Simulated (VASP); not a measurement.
Calculation: modified Becke-Johnson potential (mBJ), VASP's PBE PAW potentials (set 64) (plane waves; VASP 6.6.1).

VASP input:

### KPOINTS
```
Automatic mesh
0
Gamma
2 2 2
0 0 0
```

**POSCAR**
```
Cd7HgTe8
1
    0.0000000000     6.6103810244     6.6103810244
    6.6103810244     0.0000000000     6.6103810244
    6.6103810244     6.6103810244     0.0000000000
Hg Te Cd
1 8 7
Direct
  0.0000000000   0.0000000000   0.0000000000
  0.1253768549   0.1253768549   0.1253768549
  0.1253768549   0.1253768549   0.6238694352
  0.1253768549   0.6238694352   0.1253768549
  0.1248633169   0.6250455610   0.6250455610
  0.6238694352   0.1253768549   0.1253768549
  0.6250455610   0.1248633169   0.6250455610
  0.6250455610   0.6250455610   0.1248633169
  0.6250455610   0.6250455610   0.6250455610
  0.9999467608   0.9999467608   0.5000532392
  0.9999467608   0.5000532392   0.9999467608
  0.9999467608   0.5000532392   0.5000532392
  0.5000532392   0.9999467608   0.9999467608
  0.5000532392   0.9999467608   0.5000532392
  0.5000532392   0.5000532392   0.9999467608
  0.5000000000   0.5000000000   0.5000000000
```

### INCAR
```
LWAVE = F
LMAXMIX = 6   # l cut-off of mixed one-centre charges
LASPH = T
LMIXTAU = T
ALGO = Normal   # blocked Davidson
LCHARG = F
ENCUT = 400   # plane-wave cut-off (eV)
PREC = Accurate
NELM = 200   # most electronic steps
METAGGA = MBJ
SIGMA = 0.05
ISIF = 0
ISMEAR = 0   # Gaussian
EDIFF = 1E-6
LREAL = Auto
SYSTEM = Cd7HgTe8
```

POTCAR, in this order: Hg Te Cd (PBE.64 set). Program: vasp_std. Read from the step before: WAVECAR.

What VASP printed:

### OSZICAR
```
       N       E                     dE             d eps       ncg     rms          rms(c)
DAV:   1     0.553967519491E+04    0.55397E+04   -0.68504E+00   516   0.123E+01    0.745E+00
DAV:   2     0.553930216567E+04   -0.37303E+00   -0.87391E+00   516   0.114E+01    0.117E+01
DAV:   3     0.553918768018E+04   -0.11449E+00   -0.13120E-01   572   0.103E+00    0.124E+01
DAV:   4     0.554017842890E+04    0.99075E+00   -0.64869E-01   542   0.282E+00    0.104E+01
DAV:   5     0.554241834273E+04    0.22399E+01   -0.16313E+00   534   0.305E+00    0.788E+00
DAV:   6     0.554250626803E+04    0.87925E-01   -0.16433E+00   516   0.250E+00    0.819E+00
DAV:   7     0.554370804631E+04    0.12018E+01   -0.11199E-01   540   0.122E+00    0.638E+00
DAV:   8     0.554386711631E+04    0.15907E+00   -0.45312E-02   522   0.669E-01    0.590E+00
DAV:   9     0.554435540590E+04    0.48829E+00   -0.11553E-02   546   0.505E-01    0.477E+00
DAV:  10     0.554419126621E+04   -0.16414E+00   -0.10002E-02   534   0.518E-01    0.427E+00
DAV:  11     0.554426354017E+04    0.72274E-01   -0.81152E-04   542   0.112E-01    0.399E+00
DAV:  12     0.554438997918E+04    0.12644E+00   -0.15428E-03   534   0.146E-01    0.339E+00
DAV:  13     0.554486355518E+04    0.47358E+00   -0.19248E-02   528   0.540E-01    0.123E+00
DAV:  14     0.554496641235E+04    0.10286E+00   -0.45536E-03   528   0.251E-01    0.960E-01
DAV:  15     0.554496802951E+04    0.16172E-02   -0.41385E-04   568   0.728E-02    0.110E+00
DAV:  16     0.554504982591E+04    0.81796E-01   -0.10089E-03   528   0.119E-01    0.689E-01
DAV:  17     0.554514238621E+04    0.92560E-01   -0.11127E-03   528   0.107E-01    0.274E-01
DAV:  18     0.554516013025E+04    0.17744E-01   -0.29489E-04   528   0.645E-02    0.188E-01
DAV:  19     0.554517635376E+04    0.16224E-01   -0.32617E-05   496   0.187E-02    0.108E-01
DAV:  20     0.554519590774E+04    0.19554E-01   -0.30765E-05   554   0.219E-02    0.232E-02
DAV:  21     0.554520471905E+04    0.88113E-02   -0.14280E-05   448   0.107E-02    0.655E-03
DAV:  22     0.554520440391E+04   -0.31514E-03   -0.32300E-06   384   0.733E-03    0.103E-02
DAV:  23     0.554520447802E+04    0.74111E-04   -0.69159E-07   330   0.310E-03    0.957E-03
DAV:  24     0.554520663574E+04    0.21577E-02   -0.70160E-07   312   0.378E-03    0.895E-04
DAV:  25     0.554520581463E+04   -0.82111E-03   -0.28603E-07   276   0.238E-03    0.513E-03
DAV:  26     0.554520620271E+04    0.38808E-03   -0.57281E-08   276   0.118E-03    0.300E-03
DAV:  27     0.554520711423E+04    0.91151E-03   -0.36916E-08   276   0.853E-04    0.114E-03
DAV:  28     0.554520717197E+04    0.57743E-04   -0.23361E-08   276   0.621E-04    0.684E-04
DAV:  29     0.554520716929E+04   -0.26765E-05   -0.25384E-09   276   0.179E-04    0.629E-04
DAV:  30     0.554520715387E+04   -0.15428E-04   -0.96607E-10   276   0.966E-05    0.777E-04
DAV:  31     0.554520699712E+04   -0.15675E-03   -0.10117E-09   276   0.162E-04    0.257E-04
DAV:  32     0.554520698435E+04   -0.12770E-04   -0.55312E-10   276   0.859E-05    0.313E-04
DAV:  33     0.554520694168E+04   -0.42670E-04   -0.23667E-10   276   0.655E-05    0.104E-04
DAV:  34     0.554520693152E+04   -0.10158E-04    0.50882E-11   276   0.274E-05    0.705E-05
DAV:  35     0.554520691650E+04   -0.15020E-04   -0.47773E-11   276   0.305E-05    0.200E-05
DAV:  36     0.554520691142E+04   -0.50796E-05    0.25170E-11   276   0.139E-05    0.264E-05
DAV:  37     0.554520691632E+04    0.48959E-05   -0.27516E-11   276   0.104E-05    0.116E-05
DAV:  38     0.554520691573E+04   -0.59021E-06    0.31759E-11   276   0.532E-06
   1 F= 0.55452069E+04 E0= 0.55452069E+04  d E =-.148253E-13
```

**OUTCAR**
```
------------------------ aborting loop because EDIFF is reached ----------------------------------------
  volume of cell :      577.71
      direct lattice vectors                 reciprocal lattice vectors
     0.000000000  6.610381024  6.610381024    -0.075638605  0.075638605  0.075638605
     6.610381024  0.000000000  6.610381024     0.075638605 -0.075638605  0.075638605
     6.610381024  6.610381024  0.000000000     0.075638605  0.075638605 -0.075638605
 POSITION                                       TOTAL-FORCE (eV/Angst)
 -----------------------------------------------------------------------------------
      0.00000      0.00000      0.00000        -0.000000     -0.000000     -0.000000
      1.65758      1.65758      1.65758         0.244962      0.244962      0.244962
      4.95280      4.95280      1.65758        -0.244962     -0.244962      0.244962
      4.95280      1.65758      4.95280        -0.244962      0.244962     -0.244962
      8.26358      4.95718      4.95718        -0.003860      0.003860      0.003860
      1.65758      4.95280      4.95280         0.244962     -0.244962     -0.244962
      4.95718      8.26358      4.95718         0.003860     -0.003860      0.003860
      4.95718      4.95718      8.26358         0.003860      0.003860     -0.003860
      8.26358      8.26358      8.26358        -0.003860     -0.003860     -0.003860
      9.91557      9.91557     13.22006        -0.000000     -0.000000     -0.006952
      9.91557     13.22006      9.91557        -0.000000     -0.006952     -0.000000
      6.61108      9.91557      9.91557         0.006952     -0.000000     -0.000000
     13.22006      9.91557      9.91557        -0.006952     -0.000000     -0.000000
      9.91557      6.61108      9.91557        -0.000000      0.006952     -0.000000
      9.91557      9.91557      6.61108        -0.000000     -0.000000      0.006952
      6.61038      6.61038      6.61038        -0.000000     -0.000000     -0.000000
 -----------------------------------------------------------------------------------
    total drift:                                0.000186      0.000186      0.000189
  FREE ENERGIE OF THE ION-ELECTRON SYSTEM (eV)
  ---------------------------------------------------
  free  energy   TOTEN  =      5545.2069157255 eV

  energy  without entropy=     5545.2069157255  energy(sigma->0) =     5545.20691573

     CMBJ =    1.0000

     CMBJA=   -0.0120

     CMBJB=    1.0230

     CMBJE=    0.5000

    CMBJ =    1.2473
```
(Selected blocks of OUTCAR.)

File OUTCAR:
```
 val. band max:        2.0415772641   @ k =   0.0000   0.0000   0.0000

 cond. band min:       3.3280230456   @ k =   0.0000   0.0000   0.0000


 Fermi energy:         2.3027039061

 k-point     1 :       0.0000    0.0000    0.0000
  band No.  band energies     occupation
      1      -8.6249      2.00000
      2      -8.3441      2.00000
      3      -8.3186      2.00000
      4      -8.3185      2.00000
      5      -8.3185      2.00000
      6      -8.2382      2.00000
      7      -8.2382      2.00000
      8      -8.2382      2.00000
      9      -6.1785      2.00000
     10      -6.1785      2.00000
     11      -6.1783      2.00000
     12      -6.1403      2.00000
     13      -6.1403      2.00000
     14      -6.1402      2.00000
     15      -6.1315      2.00000
     16      -6.1315      2.00000
     17      -6.0964      2.00000
     18      -6.0964      2.00000
     19      -6.0963      2.00000
     20      -6.0664      2.00000
     21      -6.0663      2.00000
     22      -6.0663      2.00000
     23      -6.0316      2.00000
     24      -6.0133      2.00000
     25      -6.0133      2.00000
     26      -5.9654      2.00000
     27      -5.9654      2.00000
     28      -5.9654      2.00000
     29      -5.9598      2.00000
     30      -5.9598      2.00000
     31      -5.9558      2.00000
     32      -5.9557      2.00000
     33      -5.9557      2.00000
     34      -5.9406      2.00000
     35      -5.9406      2.00000
     36      -5.9367      2.00000
     37      -5.7728      2.00000
     38      -5.7728      2.00000
     39      -5.7726      2.00000
     40      -5.6400      2.00000
     41      -5.5389      2.00000
     42      -5.5389      2.00000
     43      -5.5388      2.00000
     44      -4.1510      2.00000
     45      -4.1510      2.00000
     46      -4.1509      2.00000
     47      -4.1169      2.00000
     48      -4.1169      2.00000
     49      -2.2606      2.00000
     50      -1.7073      2.00000
     51      -1.7071      2.00000
...
```

mBJ is a potential without an energy functional, so only the levels count. Unless said otherwise, spin-orbit coupling is left out, though it shifts the bands of the heavy elements here.

The cell's shape comes from a PBE relaxation.
